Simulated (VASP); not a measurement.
```
NaNbO3
1.0
    3.97428     0.00000     0.00000
    0.00000     3.97428     0.00000
    0.00000     0.00000     3.97428
Na Nb O
1 1 3
Direct
  0.00000   0.00000   0.00000
  0.50000   0.50000   0.50000
  0.50000   0.50000   0.00000
  0.00000   0.50000   0.50000
  0.50000   0.00000   0.50000
```

All values below come from PBE GGA, VASP's PBE PAW potentials (set 64) (plane waves; VASP). Numerical set-up: 500 eV cut-off, 4×4×4 Γ-centred mesh, Gaussian smearing of 0.050 eV, potentials Na_pv Nb_sv O.

Question: Predict the energy per atom (σ→0), band gap (on the k-mesh) with the smallest direct gap where there is one.

Answer: 
```json
{
 "band gap (on the k-mesh)": "1.61 eV",
 "smallest direct gap (on the k-mesh)": "2.38 eV",
 "energy per atom (σ→0)": "-751.4 kJ/mol-atom"
}
```

The absolute energy has meaning only against runs of the same code, potentials and settings.

The structure comes from a computed database's NaNbO3 entry (Pm-3m); how it stands against other phases isn't given here. It was relaxed first.
